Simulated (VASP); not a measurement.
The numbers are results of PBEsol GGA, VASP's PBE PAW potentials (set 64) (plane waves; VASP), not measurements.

VASP input:

INCAR:
```
ALGO  =  Normal
EDIFF  =  1E-7
ENCUT  =  520
GGA  =  PS
ISIF  =  2
ISMEAR  =  1
LASPH  =  T
LCHARG  =  F
LMAXMIX  =  4
LREAL  =  F
LWAVE  =  F
NELM  =  100
PREC  =  Accurate
SIGMA  =  0.1
SYSTEM  =  Ag2O
```

File POSCAR:
```
Ag2O
4.7055780
  0.9999999780   0.0000000000   0.0000000000
  0.0000000000   0.9999999780   0.0000000000
  0.0000000000   0.0000000000   0.9999999780
Ag O
4 2
Cart
  0.7499999835   0.2499999945   0.7499999835
  0.2499999945   0.7499999835   0.7499999835
  0.7499999835   0.7499999835   0.2499999945
  0.2499999945   0.2499999945   0.2499999945
  0.0000000000   0.0000000000   0.0000000000
  0.4999999890   0.4999999890   0.4999999890
```

### KPOINTS
```
Automatic mesh
0
Gamma
7 7 7
0 0 0
```

POTCAR, in this order: Ag O (PBE.64 set). Program: vasp_std.

Output

**OUTCAR**
```
 ion  position               nearest neighbor table
   1  0.750  0.250  0.750-   5 2.04   6 2.04   4 3.33   2 3.33   3 3.33   3 3.33   4 3.33   2 3.33
                             3 3.33   3 3.33   2 3.33   4 3.33   4 3.33   2 3.33
   2  0.250  0.750  0.750-   5 2.04   6 2.04   4 3.33   1 3.33   3 3.33   3 3.33   4 3.33   1 3.33
                             4 3.33   4 3.33   1 3.33   3 3.33   3 3.33   1 3.33
   3  0.750  0.750  0.250-   5 2.04   6 2.04   4 3.33   1 3.33   2 3.33   1 3.33   2 3.33   1 3.33
                             4 3.33   1 3.33   2 3.33   4 3.33   2 3.33   4 3.33
   4  0.250  0.250  0.250-   5 2.04   6 2.04   3 3.33   1 3.33   2 3.33   1 3.33   2 3.33   2 3.33
                             3 3.33   2 3.33   1 3.33   3 3.33   1 3.33   3 3.33
   5  0.000  0.000  0.000-   1 2.04   2 2.04   3 2.04   4 2.04
   6  0.500  0.500  0.500-   1 2.04   2 2.04   3 2.04   4 2.04
  LATTYP: Found a simple cubic cell.
 ALAT       =     4.7055778965
 Subroutine PRICEL returns:
 Original cell was already a primitive cell.
 Subroutine GETGRP returns: Found 48 space group operations
The static configuration has the point symmetry T_d .
 The point group associated with its full space group is O_h .
The dynamic configuration has the point symmetry T_d .
 Subroutine INISYM returns: Found 48 space group operations
 Subroutine IBZKPT returns following result:
 Found     20 irreducible k-points:

 Following reciprocal coordinates:
            Coordinates               Weight
  0.000000  0.000000  0.000000      1.000000
  0.142857  0.000000  0.000000      6.000000
  0.285714  0.000000  0.000000      6.000000
  0.428571  0.000000  0.000000      6.000000
  0.142857  0.142857  0.000000     12.000000
  0.285714  0.142857  0.000000     24.000000
  0.428571  0.142857  0.000000     24.000000
  0.285714  0.285714  0.000000     12.000000
  0.428571  0.285714  0.000000     24.000000
  0.428571  0.428571  0.000000     12.000000
  0.142857  0.142857  0.142857      8.000000
  0.285714  0.142857  0.142857     24.000000
  0.428571  0.142857  0.142857     24.000000
  0.285714  0.285714  0.142857     24.000000
  0.428571  0.285714  0.142857     48.000000
...
```

### OSZICAR
```
       N       E                     dE             d eps       ncg     rms          rms(c)
DAV:   1     0.389161541934E+03    0.38916E+03   -0.28857E+04  1320   0.164E+03
DAV:   2    -0.418166969777E+01   -0.39334E+03   -0.38238E+03  1446   0.364E+02
DAV:   3    -0.275401762888E+02   -0.23359E+02   -0.23099E+02  1518   0.871E+01
DAV:   4    -0.278630334633E+02   -0.32286E+00   -0.32233E+00  1435   0.111E+01
DAV:   5    -0.278659709393E+02   -0.29375E-02   -0.29350E-02  1492   0.104E+00    0.219E+01
DAV:   6    -0.242569292847E+02    0.36090E+01   -0.23081E+01  1615   0.372E+01    0.130E+01
DAV:   7    -0.240011081520E+02    0.25582E+00   -0.21443E+00  1440   0.122E+01    0.933E+00
DAV:   8    -0.240906399034E+02   -0.89532E-01   -0.14529E+00  1447   0.644E+00    0.397E+00
DAV:   9    -0.239691875979E+02    0.12145E+00   -0.37571E-01  1709   0.389E+00    0.919E-01
DAV:  10    -0.239676734499E+02    0.15141E-02   -0.41091E-02  1335   0.114E+00    0.154E-01
DAV:  11    -0.239677334620E+02   -0.60012E-04   -0.53136E-04  1600   0.137E-01    0.125E-01
DAV:  12    -0.239677456549E+02   -0.12193E-04   -0.75519E-05  1525   0.704E-02    0.530E-02
DAV:  13    -0.239677144563E+02    0.31199E-04   -0.13445E-04  1948   0.846E-02    0.926E-03
DAV:  14    -0.239677154635E+02   -0.10072E-05   -0.12179E-05  1338   0.226E-02    0.890E-03
DAV:  15    -0.239677150594E+02    0.40406E-06   -0.12743E-06  1316   0.657E-03    0.183E-03
DAV:  16    -0.239677150293E+02    0.30159E-07   -0.30717E-08   706   0.140E-03
   1 F= -.23967715E+02 E0= -.23967833E+02  d E =0.354295E-03
```

File OUTCAR:
```
------------------------ aborting loop because EDIFF is reached ----------------------------------------
  FORCE on cell =-STRESS in cart. coord.  units (eV):
  Direction    XX          YY          ZZ          XY          YZ          ZX
  --------------------------------------------------------------------------------------
  Total       -0.0856351     -0.0856351     -0.0856351      0.0000000      0.0000000     -0.0000000
  in kB       -1.3168116     -1.3168116     -1.3168116      0.0000000      0.0000000     -0.0000000
  external PRESSURE =      -1.3168116 kB  Pullay stress =       0.0000000 kB
  volume of cell :      104.19
      direct lattice vectors                 reciprocal lattice vectors
     4.705577897  0.000000000  0.000000000     0.212513749  0.000000000  0.000000000
     0.000000000  4.705577897  0.000000000     0.000000000  0.212513749  0.000000000
     0.000000000  0.000000000  4.705577897     0.000000000  0.000000000  0.212513749
  FREE ENERGIE OF THE ION-ELECTRON SYSTEM (eV)
  ---------------------------------------------------
  free  energy   TOTEN  =       -23.9677150293 eV

  energy  without entropy=      -23.9680693243  energy(sigma->0) =      -23.96783313
```
(Selected blocks of OUTCAR.)

The compound is Ag2O in the cuprite structure. It was relaxed first.
